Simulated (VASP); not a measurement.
Method: PBE GGA, VASP's PBE PAW potentials (set 64) (plane waves; VASP 6.6.1).

Input for VASP

### POSCAR
```
SnO
1.0
  3.8677917741   0.0000000000   0.0000000000
  0.0000000000   3.8677917741   0.0000000000
  0.0000000000   0.0000000000   5.0526422402
Sn O
2 2
Direct
  0.5000000000   1.0000000000   0.7698231033
  1.0000000000   0.5000000000   0.2301768967
  0.5000000000   0.5000000000   1.0000000000
  0.0000000000   0.0000000000   0.0000000000
```

### INCAR
```
ALGO=Normal
EDIFF=1E-7
EDIFFG=-0.01
ENCUT=600
GGA=PE
IBRION=2
ISIF=3
ISMEAR=0
LASPH=.TRUE.
LCHARG=.FALSE.
LMAXMIX=4
LREAL=.FALSE.
LWAVE=.FALSE.
NELM=100
NSW=40
PREC=Accurate
PSTRESS=50
SIGMA=0.05
SYSTEM=SnO
```

**KPOINTS**
```
Automatic mesh
0
Gamma
6 6 4
0 0 0
```

POTCAR, in this order: Sn_d O (PBE.64 set). Program: vasp_std.

Energy and stress use the plane-wave basis of the starting cell. Without a dispersion term in the relaxation, distances and binding between the weakly bound layers, chains or molecules are unreliable, and so is what depends on them. Unless said otherwise, spin-orbit coupling is left out, though it shifts the bands of the heavy elements here.

### Question
Predict the energy per atom (σ→0), volume per atom, band gap (on the k-mesh).

### Answer

- energy per atom (σ→0): -545.4 kJ/mol-atom
- band gap (on the k-mesh): none (metal, semimetal or under 0.01 eV)
- volume per atom: 16.42 Å^3/atom

**OSZICAR**
```
...
DAV:   3    -0.226127966886E+02    0.62668E-02   -0.15534E-02  1768   0.246E+00    0.220E-01
DAV:   4    -0.226114492840E+02    0.13474E-02   -0.45583E-03  2072   0.119E+00    0.630E-02
DAV:   5    -0.226113981480E+02    0.51136E-04   -0.13005E-03  1976   0.383E-01    0.351E-02
DAV:   6    -0.226113685514E+02    0.29597E-04   -0.14115E-04  2368   0.119E-01    0.128E-02
DAV:   7    -0.226113687872E+02   -0.23580E-06   -0.11632E-05  2048   0.314E-02    0.494E-03
DAV:   8    -0.226113692993E+02   -0.51218E-06   -0.30093E-06  2208   0.182E-02    0.162E-03
DAV:   9    -0.226113693924E+02   -0.93075E-07   -0.38870E-07  1432   0.502E-03
  11 F= -.20561710E+02 E0= -.20561395E+02  d E =-.102355E-02
```

The compound is SnO in the litharge structure. This run relaxes it under an external pressure of 5 GPa. Symmetry was kept, so distortions that lower it aren't found. The k-mesh is coarse (spacing up to 0.34 per Å, 2π included), so the numbers may not be converged in it.
